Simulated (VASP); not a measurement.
```
CELL_PARAMETERS angstrom
      1.66364     0.96050     3.71115
     -1.66364     0.96050     3.71115
      0.00000    -1.92101     3.71115
ATOMIC_POSITIONS crystal
  O  0.94506 0.94506 0.94506
  O  0.05494 0.05494 0.05494
```

These are r2SCAN meta-GGA, VASP's PBE PAW potentials (set 64) (plane waves; VASP) values and carry that method's errors. Run with 520 eV cut-off, 11×11×11 Γ-centred mesh, tetrahedra with Blöchl corrections, potentials O.

The run has a spin-polarised start and ends ferromagnetic, with 2 μB per cell (one O₂ molecule). Other spin orders were not tried in this run.

### Question
Give the spin-up energies of bands 3 to 7 at the high-symmetry points, in eV from the valence-band maximum.

### Answer

| band | Γ | T | H2 | L | S0 | F |
|---|---|---|---|---|---|---|
| 3 | -7.36 | -6.63 | -7.22 | -7.44 | -7.16 | -7.34 |
| 4 | -6.58 | -6.63 | -7.07 | -6.85 | -7.15 | -6.83 |
| 5 | -6.58 | -6.44 | -6.59 | -6.71 | -6.62 | -6.57 |
| 6 | -0.14 | 0.00 | -0.69 | -0.57 | -0.67 | -0.85 |
| 7 | -0.14 | 0.00 | -0.31 | -0.35 | -0.34 | -0.06 |

### Question
Give the spin-down energies of bands 3 to 7 at the high-symmetry points, in eV from the valence-band maximum.

### Answer

| band | Γ | T | H2 | L | S0 | F |
|---|---|---|---|---|---|---|
| 3 | -6.36 | -5.30 | -5.52 | -5.77 | -5.56 | -5.45 |
| 4 | -3.93 | -4.00 | -4.76 | -5.10 | -4.73 | -4.98 |
| 5 | -3.93 | -4.00 | -4.60 | -4.12 | -4.67 | -4.26 |
| 6 | 3.39 | 3.59 | 2.56 | 2.77 | 2.59 | 2.32 |
| 7 | 3.39 | 3.59 | 3.15 | 3.10 | 3.09 | 3.51 |

The gap is indirect, 2.32 eV, from the valence maximum at T to the conduction minimum at F.

The structure comes from a computed database's O entry (R-3m); how it stands against other phases isn't given here. It was relaxed first.
